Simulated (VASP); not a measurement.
Computed with PBE GGA with D4 dispersion, VASP's PBE PAW potentials (set 64) (plane waves; VASP).

VASP ran on this input.

### KPOINTS
```
Automatic mesh
0
Gamma
12 12 7
0 0 0
```

**INCAR**
```
! general
SYSTEM  = Tm
PREC    = Accurate
ENCUT   = 520
LREAL   = .FALSE.
LASPH   = .TRUE.

! electronic loop
EDIFF   = 1E-7
NELM    = 100   ! most electronic steps
ALGO    = Normal   ! blocked Davidson
LMAXMIX = 6   ! l cut-off of mixed one-centre charges

! smearing
ISMEAR  = 1   ! Methfessel-Paxton
SIGMA   = 0.1

! functional
GGA     = PE   ! PBE
IVDW    = 13   ! D4

! ions
IBRION  = 2   ! conjugate gradients
NSW     = 30   ! most ionic steps
ISIF    = 4   ! ions and shape, fixed volume
EDIFFG  = -0.01   ! ionic stop

! output
LWAVE   = .FALSE.
LCHARG  = .FALSE.
```

**POSCAR**
```
Tm
1
    1.8028599410    -3.1226450885     0.0000000000
    1.8028599410     3.1226450885     0.0000000000
    0.0000000000     0.0000000000     5.5818266797
Tm
2
Direct
  0.3333330000   0.6666670000   0.2500000000
  0.6666670000   0.3333330000   0.7500000000
```

POTCAR, in this order: Tm_3 (PBE.64 set). Program: vasp_std.

The run wrote:

### OSZICAR
```
       N       E                     dE             d eps       ncg     rms          rms(c)
DAV:   1     0.623042344996E+02    0.62304E+02   -0.84548E+03  1976   0.130E+03
DAV:   2    -0.441524499569E+01   -0.66719E+02   -0.65763E+02  2034   0.390E+02
DAV:   3    -0.878547703232E+01   -0.43702E+01   -0.40051E+01  3289   0.603E+01
DAV:   4    -0.894011404718E+01   -0.15464E+00   -0.14532E+00  3184   0.873E+00
DAV:   5    -0.894217873429E+01   -0.20647E-02   -0.20631E-02  2776   0.853E-01    0.231E+01
DAV:   6    -0.893167695505E+01    0.10502E-01   -0.36440E-02  3132   0.224E+00    0.138E+01
DAV:   7    -0.894161586225E+01   -0.99389E-02   -0.64681E-02  3017   0.293E+00    0.371E-01
DAV:   8    -0.894134005121E+01    0.27581E-03   -0.38263E-03  2589   0.556E-01    0.817E-02
DAV:   9    -0.894136146395E+01   -0.21413E-04   -0.27187E-04  3252   0.173E-01    0.320E-02
DAV:  10    -0.894135393574E+01    0.75282E-05   -0.33740E-05  2900   0.527E-02    0.426E-02
DAV:  11    -0.894135462630E+01   -0.69056E-06   -0.37093E-06  2551   0.183E-02    0.269E-03
DAV:  12    -0.894135489830E+01   -0.27200E-06   -0.33527E-07  2015   0.621E-03    0.915E-04
DAV:  13    -0.894135488117E+01    0.17135E-07   -0.37810E-08  1473   0.305E-03
   1 F= -.92960611E+01 E0= -.92955807E+01  d E =-.929606E+01
       N       E                     dE             d eps       ncg     rms          rms(c)
DAV:   1    -0.894154181305E+01   -0.18691E-03   -0.57085E-03  2161   0.596E-01    0.592E-02
DAV:   2    -0.894146290788E+01    0.78905E-04   -0.20618E-04  3028   0.187E-01    0.333E-02
DAV:   3    -0.894141919522E+01    0.43713E-04   -0.45896E-05  2935   0.653E-02    0.170E-02
DAV:   4    -0.894141936013E+01   -0.16491E-06   -0.85315E-06  2929   0.237E-02    0.731E-03
DAV:   5    -0.894141922531E+01    0.13482E-06   -0.20305E-07  1603   0.516E-03    0.804E-04
DAV:   6    -0.894141918683E+01    0.38476E-07   -0.56422E-08  1283   0.300E-03
   2 F= -.92961214E+01 E0= -.92956495E+01  d E =-.603033E-04
```

### OUTCAR
```
------------------------ aborting loop because EDIFF is reached ----------------------------------------
  Edisp (eV):   -0.35470
  FORCE on cell =-STRESS in cart. coord.  units (eV):
  Direction    XX          YY          ZZ          XY          YZ          ZX
  --------------------------------------------------------------------------------------
  Total      -0.91478    -0.91478    -0.88674     0.00000     0.00000     0.00000
  in kB     -23.32029   -23.32029   -22.60562     0.00000     0.00000     0.00000
  external pressure =      -23.08 kB  Pullay stress =        0.00 kB
  volume of cell :       62.85
      direct lattice vectors                 reciprocal lattice vectors
     1.801793117 -3.120797293 -0.000000000     0.277501338 -0.160215468 -0.000000000
     1.801793117  3.120797293 -0.000000000     0.277501338  0.160215468 -0.000000000
     0.000000000 -0.000000000  5.588438529     0.000000000  0.000000000  0.178940861
 POSITION                                       TOTAL-FORCE (eV/Angst)
 -----------------------------------------------------------------------------------
      1.80179      1.04027      1.39711         0.000000     -0.000000      0.000000
      1.80179     -1.04027      4.19133        -0.000000      0.000000      0.000000
 -----------------------------------------------------------------------------------
    total drift:                                0.000002      0.000073     -0.000012
  FREE ENERGIE OF THE ION-ELECTRON SYSTEM (eV)
  ---------------------------------------------------
  free  energy   TOTEN  =        -9.2961213706 eV

  energy  without entropy=       -9.2947058537  energy(sigma->0) =       -9.29564953

 reached required accuracy - stopping structural energy minimisation
```
(Selected blocks of OUTCAR.)

File CONTCAR:
```
Tm
   1.00000000000000
     1.8017931173979569   -3.1207972925592822   -0.0000000000000000
     1.8017931173979569    3.1207972925592822   -0.0000000000000000
     0.0000000000000000   -0.0000000000000000    5.5884385292761261
  Tm
     2
Direct
     0.3333330000000032    0.6666669999999968    0.2500000000000000
     0.6666669999999968    0.3333330000000032    0.7500000000000000
```

File OUTCAR:
```
 val. band max:        2.6950582724   @ k =   0.4167  -0.0000   0.4286

 cond. band min:       2.7194832295   @ k =   0.1667   0.0833   0.2857


 Fermi energy:         2.7132345142

 k-point     1 :       0.0000    0.0000    0.0000
  band No.  band energies     occupation
      1     -23.0236      2.00000
      2     -22.6132      2.00000
      3     -22.6132      2.00000
      4     -22.5276      2.00000
      5     -22.5276      2.00000
      6     -22.4848      2.00000
      7      -2.8753      2.00000
      8       0.4935      2.00000
      9       3.5441     -0.00000
     10       4.6875     -0.00000
     11       4.6875     -0.00000
     12       5.1504      0.00000
     13       5.3914      0.00000

 k-point     2 :       0.0833   -0.0000    0.0000
  band No.  band energies     occupation
      1     -23.0128      2.00000
      2     -22.6339      2.00000
      3     -22.6206      2.00000
      4     -22.5497      2.00000
      5     -22.5302      2.00000
      6     -22.4903      2.00000
      7      -2.7185      2.00000
      8       0.6493      2.00000
      9       3.4063     -0.00000
     10       4.3002     -0.00000
     11       4.8356      0.00000
     12       5.1856      0.00000
     13       5.4363      0.00000

 k-point     3 :       0.1667    0.0000    0.0000
  band No.  band energies     occupation
      1     -22.9817      2.00000
      2     -22.6907      2.00000
      3     -22.6400      2.00000
      4     -22.6088      2.00000
      5     -22.5380      2.00000
      6     -22.5069      2.00000
      7      -2.2656      2.00000
      8       1.0748      2.00000
      9       3.0572     -0.00001
     10       3.6854     -0.00000
     11       4.7341      0.00000
     12       5.1910      0.00000
     13       5.2730      0.00000

 k-point     4 :       0.2500    0.0000    0.0000
  band No.  band energies     occupation
      1     -22.9348      2.00000
      2     -22.7688      2.00000
      3     -22.6867      2.00000
...
```

The 4f electrons are frozen in the core of the lanthanide potential, so the 4f levels and their magnetism are missing. Tm is a metal: the "val. band max" and "cond. band min" in OUTCAR are only the mesh levels nearest the Fermi energy on either side, not the edges of a gap.

The compound is Tm in the hcp structure. This cell is one point of a volume scan, at 1.06 of the reference volume. Symmetry was kept, so distortions that lower it aren't found.
